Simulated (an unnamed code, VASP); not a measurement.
**Cross-check of Ga2S3 (alpha-Ga2S3 ferroelectric layer, 1 layer) between VASP and the unnamed code**

One calculation is typed for both programs; each brings its own data sets. How far apart do they land? Of the first pair: The structure shown is the start of the unnamed-code relaxation below; VASP solves that cell, so the two are compared at the walk's first step.

Method: plane waves, with VASP 6.6.1 beside it; PBE, in the unnamed code.

## 1. Starting point

The cell holds 5 atoms: 3 S and 2 Ga. Cell: a = 3.650 Å, b = 3.650 Å, c = 21.204 Å, α = 90.0°, β = 90.0°, γ = 120.0°. Vacuum lies along c.

## 2. The unnamed code: relaxation, PBE

The unnamed code runs on its default PAW (the set named soft_2) files.

The two programs are compared at the cell with which this relaxation starts, whose forces are those of its first step.

input.yaml

```yaml
crystal:
  lattice:
    - [3.65, 0.0, 0.0]
    - [-1.825, 3.1609927238, 0.0]
    - [0.0, 0.0, 21.204285486]
  atoms:
    - { symbol: S, position: [0.0, 0.0, 0.3537020856] }
    - { symbol: Ga, position: [0.3333333333, 0.6666666667, 0.406875517] }
    - { symbol: S, position: [0.3333333333, 0.6666666667, 0.5139293482] }
    - { symbol: Ga, position: [0.6666666667, 0.3333333333, 0.5873475668] }
    - { symbol: S, position: [0.0, 0.0, 0.6462979144] }
kpoints:
  mp_grid: { grid: [12, 12, 1] }
hamiltonian:
  xc: pbe
scf:
  occupations: { method: fermi_dirac, width: 0.05 }
  convergence: { dr2_threshold: 1.0e-08 }
efield:
  axis: 3
  dipole_correction: true
  ramp_position: 0.97
  ramp_width: 0.04
relax:
  f_tol: 0.01
  cell: { fix: [c, alpha, beta] }
output:
  write_potential: true
  write_density: true
  volumetric_format: npy
```

The run is started by

```sh
$ dft run input.yaml --threads 2 --pin off --max-ram 4096MiB --backend cpu --events-out ev --progress --plain --runs-dir out
```

Numbers of over 12 decimals in the logs are rounded to 6 here.

Log:

```text
Warning: relax.cell: scf.convergence.dr2_threshold = 1e-8 eV is looser than the 5e-10 eV advised for a relaxation that steers and ends on the stress (1e-10 eV for each atom of the cell: 5). What an SCF threshold leaves in a stress goes as its square root, and in the free energy as the threshold itself, and one threshold admits the most on a small cell: [figures from the program's tests cut] Set scf.convergence.dr2_threshold to 5e-10 eV or tighter. The threshold is an SCF's pass mark: one that does not reach it within its budget of iterations ends unconverged, or closes short of it on a stop that the run arms, and scf.convergence.dr2_threshold's page says what that costs each kind of run
Engine: dft, x86_64-unknown-linux-gnu
Pseudopotentials: kind: paw
Pseudopotential: S, paw, valence charge 6, recommended cutoff 420 eV (normal), S.paw
Pseudopotential: Ga, paw, valence charge 13, recommended cutoff 420 eV (normal), Ga.paw
Functional definition: PBE
  parameter kappa = 0.804
  parameter beta = 0.066725
  exchange = pbe_x(kappa = kappa, mu = beta*pi^2/3)
  correlation = pbe_c(beta = beta)
Crystal: 5 atoms, lattice volume = 244.647 Å³
Basis set: ecut = 420 eV, 4703 PW (Γ), exchange–correlation on 50×50×288 points (8 copies of the dense FFT grid, shifted against one another)
Bands: 27, of which v1, the nominal top of the filled ones, is band 22 counted from 1 (21 counted from 0)
Symmetry: 6 space group operations
Space group: P3m1 (ITA 156), of the structure as read, at distance tolerance 6.3e-5 Å
k-points: 19 of 144 (time reversal used)
Non-local potential: S, projectors of the file, l = 0: 2, l = 1: 2, l = 2: 2
Non-local potential: Ga, projectors of the file, l = 0: 2, l = 1: 2, l = 2: 3, l = 3: 1
PAW form: soft (Blöchl's): semilocal exchange-correlation on the pseudo side does not see the compensation charge
PAW one-centre angular grid: S, 110 points (default); XC on 64 Gauss nodes
PAW one-centre angular grid: Ga, 590 points (default); XC on 64 Gauss nodes
Initial density: superposition of atomic densities (neutral atoms: chi_scale 0, normalization atom), corrected by the library's trained network
Initial wavefunctions: pseudopotential atomic-orbital guess
Functional: x = pbe(κ = 0.804, μ = 0.219515), c = pbe(β = 0.066725)
SCF iter   1: F=—  HF=-10275.144278 eV  |F-HF|=—  |Δ(HF+E_count)|=         —  Δρ=1.37e-3  dr2=3.36e-2  ethr=1.77e-3  p=-0.072 e·Å  D=-5.33e-2 V/Å  ΔV_dip=1.13 eV  dr2_dipole=1.64e-2  V_vac-E_F(+/−)=5.84/4.71 eV  ⟨swp⟩=7.9  Hψ=2705  notcnv=0
efield: sawtooth ramp at fractional position 0.9700 (set: `efield.ramp_position`, or a place that a band, a saddle search or an elastic batch's reference lends), width 0.0400; the density the first Hamiltonian is built on has a dipole p = -0.072 e·Å; the dipole correction subtracts the counter field D = -5.33e-2 V/Å, which shifts the + side's vacuum level by +1.13 eV against the − side's; the planar-averaged density in the ramp window peaks in size at 2.4e-5 e/Å³
preconditioner: auto → Resta (q_TF=auto, 2.050 Å⁻¹)  ε∞=2.4  [insulator: Δε(μ)=1.601 eV  Ē_g=13.444 eV  σ=0.050 eV  W_gap=1.00  n_scr=30 (ndim 8)  ℏωp=15.7 eV  f_vac=0.555  D(μ)=0.00/eV (n_scr^D=0)  ε∞_Penn≈2.4  vacuum switching on, ρ_ref=1.3e-2 e/Å³]
SCF iter   2: F=—  HF=-10275.148020 eV  |F-HF|=—  |Δ(HF+E_count)|=   3.74e-3  Δρ=1.77e-3  dr2=6.35e-2  ethr=7.64e-5  p=-0.119 e·Å  D=-8.84e-2 V/Å  ΔV_dip=1.87 eV  dr2_dipole=2.89e-2  V_vac-E_F(+/−)=6.18/4.30 eV  ⟨swp⟩=3.5  Hψ=1179  notcnv=0  defer=11
SCF iter   3: F=—  HF=-10275.139680 eV  |F-HF|=—  |Δ(HF+E_count)|=   8.34e-3  Δρ=4.15e-4  dr2=5.74e-4  ethr=7.64e-5  p=-0.093 e·Å  D=-6.89e-2 V/Å  ΔV_dip=1.46 eV  dr2_dipole=1.17e-4  V_vac-E_F(+/−)=5.99/4.53 eV  ⟨swp⟩=2.3  Hψ=693  notcnv=0  defer=10
SCF iter   4: F=—  HF=-10275.139942 eV  |F-HF|=—  |Δ(HF+E_count)|=   2.62e-4  Δρ=1.79e-4  dr2=1.49e-4  ethr=1.30e-6  p=-0.096 e·Å  D=-7.11e-2 V/Å  ΔV_dip=1.51 eV  dr2_dipole=2.41e-6  V_vac-E_F(+/−)=6.02/4.52 eV  ⟨swp⟩=2.1  Hψ=1083  notcnv=0  defer=8
SCF iter   5: F=—  HF=-10275.140042 eV  |F-HF|=—  |Δ(HF+E_count)|=   1.00e-4  Δρ=6.46e-5  dr2=7.95e-6  ethr=3.40e-7  p=-0.096 e·Å  D=-7.14e-2 V/Å  ΔV_dip=1.51 eV  dr2_dipole=2.35e-8  V_vac-E_F(+/−)=6.02/4.51 eV  ⟨swp⟩=2.2  Hψ=946  notcnv=0  defer=8
SCF iter   6: F=—  HF=-10275.140169 eV  |F-HF|=—  |Δ(HF+E_count)|=   1.27e-4  Δρ=2.84e-5  dr2=2.82e-6  ethr=1.81e-8  p=-0.097 e·Å  D=-7.14e-2 V/Å  ΔV_dip=1.51 eV  dr2_dipole=7.76e-9  V_vac-E_F(+/−)=6.03/4.51 eV  ⟨swp⟩=2.1  Hψ=938  notcnv=0  defer=9
[...]
iter 1 solved again at ethr=1.51e-7 eV; its pass at ethr=3.10e-3 eV (dr2=6.62e-5 eV) is discarded
SCF iter   1: F=—  HF=-10275.239035 eV  |F-HF|=—  |Δ(HF+E_count)|=         —  Δρ=1.93e-4  dr2=6.46e-5  ethr=1.51e-7  p=-0.089 e·Å  D=-6.58e-2 V/Å  ΔV_dip=1.40 eV  dr2_dipole=1.61e-6  V_vac-E_F(+/−)=5.94/4.54 eV  ⟨swp⟩=2.8  Hψ=3154  notcnv=0
[...]
relax step   5: F+E_penalty+E_count = -10275.23907169 eV  Δ(F+E_penalty+E_count) = -1.035e-4 eV  max|allowed force component| = 9.643e-3 eV/Å  Δτ_max = 0.0033 Å  P = +0.004 GPa  Ω = 243.899 Å³  energy of the carried Pulay correction = +6.041e-5 eV  fix = [c, alpha, beta]  reactions: c +0.007 GPa  (6 SCF iters, accepted)
Initial wavefunctions: pseudopotential atomic-orbital guess (no wavefunctions were taken with the density)
iter 1 solved again at ethr=1.79e-7 eV; its pass at ethr=3.10e-3 eV (dr2=7.88e-5 eV) is discarded
SCF iter   1: F=—  HF=-10275.238960 eV  |F-HF|=—  |Δ(HF+E_count)|=         —  Δρ=3.33e-6  dr2=1.54e-8  ethr=1.79e-7  p=-0.088 e·Å  D=-6.55e-2 V/Å  ΔV_dip=1.39 eV  dr2_dipole=3.00e-10  V_vac-E_F(+/−)=5.94/4.55 eV  ⟨swp⟩=4.4  Hψ=4602  notcnv=0
efield: sawtooth ramp at fractional position 0.9700 (set: `efield.ramp_position`, or a place that a band, a saddle search or an elastic batch's reference lends), width 0.0400; the density the first Hamiltonian is built on has a dipole p = -0.088 e·Å; the dipole correction subtracts the counter field D = -6.55e-2 V/Å, which shifts the + side's vacuum level by +1.39 eV against the − side's; the planar-averaged density in the ramp window peaks in size at 8.8e-7 e/Å³
eigensolver tolerance schedule: the retry pair's looser diagonalisation over-reported the residual by 5102.09 of it (diagonalisation noise at 0.42 of the residual, at the tolerance the schedule requests for it); recorded, not acted on — ethr = c·dr2/N_el stays at c = 1.0e-1
preconditioner: auto → Resta (q_TF=auto, 2.051 Å⁻¹)  ε∞=2.3  [insulator: Δε(μ)=1.652 eV  Ē_g=13.630 eV  σ=0.050 eV  W_gap=1.00  n_scr=30 (ndim 8)  ℏωp=15.8 eV  f_vac=0.566  D(μ)=0.00/eV (n_scr^D=0)  ε∞_Penn≈2.3  vacuum switching on, ρ_ref=1.3e-2 e/Å³]
SCF iter   2: F=—  HF=-10275.239011 eV  |F-HF|=—  |Δ(HF+E_count)|=   5.14e-5  Δρ=2.05e-6  dr2=5.76e-9  ethr=2.27e-11  p=-0.088 e·Å  D=-6.55e-2 V/Å  ΔV_dip=1.39 eV  dr2_dipole=3.80e-11  V_vac-E_F(+/−)=5.94/4.55 eV  ⟨swp⟩=10.8  Hψ=4879  notcnv=0
SCF iter   3: F=-10275.239011 eV  HF=-10275.239011 eV  |F-HF|=2.51e-9  |Δ(HF+E_count)|=   3.45e-9  Δρ=5.65e-7  dr2=2.25e-9  ethr=1.31e-11  p=-0.088 e·Å  D=-6.55e-2 V/Å  ΔV_dip=1.39 eV  dr2_dipole=8.18e-10  V_vac-E_F(+/−)=5.94/4.55 eV  ⟨swp⟩=6.0  Hψ=3555  notcnv=0
SCF 6 converged in 3 iterations: F = -10275.239011 eV  dr2 = 2.25e-9
relax step   6: F+E_penalty+E_count = -10275.23901149 eV  Δ(F+E_penalty+E_count) = +6.020e-5 eV  max|allowed force component| = 9.640e-3 eV/Å  Δτ_max = 0.0000 Å  P = +0.005 GPa  Ω = 243.899 Å³  fix = [c, alpha, beta]  reactions: c +0.007 GPa  stress off target by 3.55e-3 GPa on what of the cell is left free  SCF on the basis re-selected at this cell (its energy is not comparable with the rows above)  (3 SCF iters)
basis re-selected at this cell: Δ(F+E_penalty+E_count) = +6.020e-5 eV, ΔP = +0.001 GPa vs the last step (what re-selecting the basis moved, of the pressure what is left beyond the Pulay correction that the steps carried, after the strain that the cell walked since its last selection, with what the two solves' SCF thresholds leave and, on support functions, any second-order correction that the steps lacked; it is no m [...]
SCF converged after 3 iterations
Free energy (F): -10275.239011 eV
Harris-Foulkes:  -10275.239011 eV  (|F-HF|=2.51e-9)
Internal energy: -10275.239011 eV  (E = F + TS)
E sigma→0 (E₀):  -10275.239011 eV
Fermi energy:    -0.123354 eV
Dipole field:    D = -0.065564 V/Å  (p = -0.088371 e·Å, saw-weighted, corrected)
Work function:   Φ+ = 5.9360 eV   Φ− = 4.5458 eV
Levels:          The Fermi level and band energies are counted from a zero that moves with the ramp; work functions are not
--- Per-component energies (eV) ---
  E_band       = -459.382548
  E_kinetic    = 549.419302
  E_local      = -26905.464356  (includes V_loc(G=0)·N_el)
  E_nonlocal   = 941.044923
  E_hartree    = 13089.861579
  E_xc         = -426.785008
  E_vxc        = -374.951054  (∫ρ·V_xc dr)
  E_paw        = -5785.863690  (= ΣΔE_a)
  E_vpaw       = -849.793094  (= ΣTr[D̂ρ^β])
  E_aug_tail   = -0.000224  (compensation charges beyond the density's cutoff)
  E_efield     = 0.002897  (sawtooth field / dipole correction)
  E_vefield    = 0.640049  (∫n·V_field dr)
  E_ewald      = 8262.545565
  E_smearing   = -0.000000  (= −TS)
  E_closure    = 0.000000  (closes the sum)
  Σ components = -10275.239011   (vs F -10275.239011, Δ=0.00e0)
--- Forces (eV/Å), atoms counted from 1 ---
  atom   1  S      0.00000000     0.00000000     0.00705044
  atom   2  Ga     0.00000000    -0.00000000    -0.00963740
  atom   3  S     -0.00000000     0.00000000    -0.00535436
  atom   4  Ga     0.00000000     0.00000000     0.00748824
  atom   5  S      0.00000000    -0.00000000     0.00046463
  max |Σ_I F_I| component: 1.16e-5 eV/Å
--- Stress (GPa, compression-positive) ---
        0.003551       0.000000       0.000000
        0.000000       0.003551       0.000000
        0.000000       0.000000       0.007256
  P = ⅓ Tr σ = 0.0048 GPa (0.048 kbar)
--- Band table (eV; the first three rows and the last of 19) ---
  k-point 0: bands = [... 18 lower, -1.3318, -1.3318, -1.2049, -1.2049, 0.6450, 1.9135, 3.4714, 4.0024, ... 1 higher]
  k-point 1: bands = [... 18 lower, -1.8592, -1.6187, -1.3499, -1.0566, 1.0310, 2.2256, 3.6002, 3.8638, ... 1 higher]
  k-point 2: bands = [... 18 lower, -2.1494, -2.0295, -1.7158, -1.0066, 1.5475, 2.3924, 3.3130, 4.2878, ... 1 higher]
  k-point 18: bands = [... 18 lower, -3.6445, -3.3453, -2.8585, -1.3528, 1.5741, 2.2764, 3.7480, 4.7339, ... 1 higher]
--- Relaxed structure (5 steps of the walk, 5 accepted, 1 SCFs on fresh bases) ---
  F+E_penalty+E_count = -10275.23901149 eV   max|allowed force component| = 9.640e-3 eV/Å   (the final SCF, on the basis selected at the relaxed cell)
  cell:  # Å, volume = 243.8992 Å³
    - [3.644417, 0.0, 0]
    - [-1.822208, 3.156157, 0]
    - [0, 0, 21.204285486]
  atoms:
    - { symbol: S, position: [-1.1200644641877374e-17, -3.3306690739077814e-17, 0.359287] }
    - { symbol: Ga, position: [0.333333, 0.666667, 0.408960] }
    - { symbol: S, position: [0.333333, 0.666667, 0.513486] }
    - { symbol: Ga, position: [0.666667, 0.333333, 0.586370] }
    - { symbol: S, position: [-1.8833238655637338e-17, -3.3306690739077814e-17, 0.640049] }
```

Elapsed: 17 s, on 2 threads of Intel Xeon 6975P-C (Granite Rapids), shared host; peak memory 0.55 GiB.

Reading the cycles: dr2 is the Hartree energy of the density residual (eV), the measure of convergence; HF is the Harris–Foulkes estimate of the energy, which meets the free energy F at convergence.

(Continued in part 2 of 2.)

[Lines on the potential files, build, host, timing and source positions are cut from VASP's logs without a mark.]

[Logs are printed without paths, hosts, clocks, repeated set-up lines and the standing remarks that a program may print on its own settings, such as how far it seeks lower states.]

[Hosts, paths, dates, database ids (printed as entryN), source tags and the programs' standing remarks are cut or masked in the printed files.]

[VASP runs that did not converge can be left out without a line of their own.]
